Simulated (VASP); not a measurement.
The input files of a VASP run:

POSCAR:
```
BaGaSnH
1
    4.6049915850     0.0000000000    -0.0000000000
   -2.3024957925     3.9880401608     0.0000000000
    0.0000000000     0.0000000000     5.3814561784
Ba Ga Sn H
1 1 1 1
Direct
  0.3333330000   0.6666670000   0.0001012903
  1.0000000000   0.0000000000   0.4132489600
  0.6666670000   0.3333330000   0.5418458757
  1.0000000000   1.0000000000   0.0885038740
```

INCAR:
```
ALGO=Normal
EDIFF=1E-6
ENCUT=400
GGA=PE
ISMEAR=0
LASPH=.TRUE.
LCHARG=.TRUE.
LMAXMIX=4
LREAL=.FALSE.
LWAVE=.FALSE.
NELM=100
PREC=Accurate
SIGMA=0.05
SYSTEM=BaGaSnH
```

KPOINTS:
```
Regular mesh
0
G
 5 5 4
```

POTCAR, in this order: Ba_sv Ga_d Sn_d H (PBE.64 set). Program: vasp_std.

Translate this PBE calculation to the unnamed code.

One equivalent input (not run):
Unnamed-code input:
```yaml
crystal:
  lattice:
    - [4.6049916, 0.0000000, 0.0000000]
    - [-2.3024958, 3.9880402, 0.0000000]
    - [0.0000000, 0.0000000, 5.3814562]
  atoms:
    - { symbol: Ba, position: [0.3333330, 0.6666670, 0.0001013] }
    - { symbol: Ga, position: [1.0000000, 0.0000000, 0.4132490] }
    - { symbol: Sn, position: [0.6666670, 0.3333330, 0.5418459] }
    - { symbol: H, position: [1.0000000, 1.0000000, 0.0885039] }
kpoints:
  mp_grid: { grid: [5, 5, 4] }
hamiltonian:
  xc: pbe
  pseudopotentials: { kind: paw }
scf:
  occupations: { method: gaussian, width: 0.05 }
  max_iter: 100
output: { forces: true, stress: true, eigenvalues: true }
```
The two are equivalent in intent, not identical: each code has its own PAW files, so the cut-off isn't converted (ENCUT is set for VASP's; basis.ecutwfc is left out, and the unnamed code then takes the one that its files recommend); the unnamed code stops its SCF on the density residual and VASP on the energy change (EDIFF).

The structure comes from a computed database's BaGaSnH entry (P3m1); how it stands against other phases isn't given here. It was relaxed first.
